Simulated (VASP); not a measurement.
A VASP calculation is set up with these files.

INCAR:
```
SYSTEM=Sr
PREC=Accurate; ENCUT=300; LREAL=F
LASPH=T
EDIFF=1E-6; NELM=100; ALGO=Normal
LMAXMIX=4
ISMEAR=0; SIGMA=0.272
GGA=PS; GGA_COMPAT=F
MAGMOM=6*0.0; LSORBIT=T; LNONCOLLINEAR=T
ISIF=2
LWAVE=F; LCHARG=F; LORBIT=11
```

POSCAR:
```
Sr
6.9748190
  0.6105703962   0.0000000000   0.0000000000
 -0.3052851981   0.5287694204   0.0000000000
  0.0000000000   0.0000000000   1.0000000000
Sr
2
Direct
  0.3333330000   0.6666670000   0.2500000000
  0.6666670000   0.3333330000   0.7500000000
```

KPOINTS:
```
Automatic mesh
0
Gamma
12 12 7
0 0 0
```

POTCAR, in this order: Sr_sv (PBE.64 set). Program: vasp_ncl.

**Question.** Translate this PBEsol+SOC calculation to Quantum ESPRESSO's pw.x.

**Answer.** One equivalent input (not run):
```
&CONTROL
  calculation = 'scf'
  pseudo_dir = './pseudo'
  outdir = './out'
  tprnfor = .true.
  tstress = .true.
/
&SYSTEM
  ibrav = 0
  nat = 2
  ntyp = 1
  ecutwfc = 68
  occupations = 'smearing'
  smearing = 'gaussian'
  degauss = 0.01999
  input_dft = 'pbesol'
  noncolin = .true.
  lspinorb = .true.
/
&ELECTRONS
  conv_thr = 7.3e-08
  electron_maxstep = 100
/
ATOMIC_SPECIES
  Sr 87.620 Sr.upf
CELL_PARAMETERS angstrom
     4.2586180    0.0000000    0.0000000
    -2.1293090    3.6880710    0.0000000
     0.0000000    0.0000000    6.9748190
ATOMIC_POSITIONS crystal
  Sr   0.3333330  0.6666670  0.2500000
  Sr   0.6666670  0.3333330  0.7500000
K_POINTS automatic
  12 12 7 0 0 0
```
The two are equivalent in intent, not identical: the potentials are each code's own (VASP's PAW set, PseudoDojo norm-conserving files, fully relativistic, in pw.x), so ENCUT and ecutwfc are chosen apart and not converted; conv_thr bounds pw.x's estimated SCF error, while EDIFF bounds the energy change between steps.

The structure comes from a computed database's Sr entry; how it stands against other phases isn't given here. The cell was not relaxed at this level. The run is one of a series of settings (GGA_COMPAT = .FALSE., LNONCOLLINEAR = .TRUE., LSORBIT = .TRUE., MAGMOM = 0.0 0.0 0.0 0.0 0.0 0.0, program vasp_ncl against the base run), some of them coarse on purpose.
